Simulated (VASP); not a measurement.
Here is the system:

```yaml
crystal:
  lattice:
    - [0.00000, 3.21301, 3.21301]
    - [3.21301, 0.00000, 3.21301]
    - [3.21301, 3.21301, 0.00000]
  atoms:
    - { symbol: Sr, position: [0.00000, 0.00000, 0.00000] }
    - { symbol: Se, position: [0.50000, 0.50000, 0.50000] }
```

Method: PBE GGA, VASP's PBE PAW potentials (set 64) (plane waves; VASP 6.6.1). Run with 520 eV cut-off, 7×7×7 Γ-centred mesh, Gaussian smearing of 0.050 eV, potentials Sr_sv Se.

Problem. Estimate the energy per atom (σ→0), pressure.

Solution. 
```yaml
energy per atom (σ→0): -4.623 eV/atom
pressure: -2.11 GPa
```

Only differences to runs with the same potentials and settings are physical.

The compound is SrSe in the rock salt structure. This cell is one point of a volume scan, at 1.06 of the reference volume.
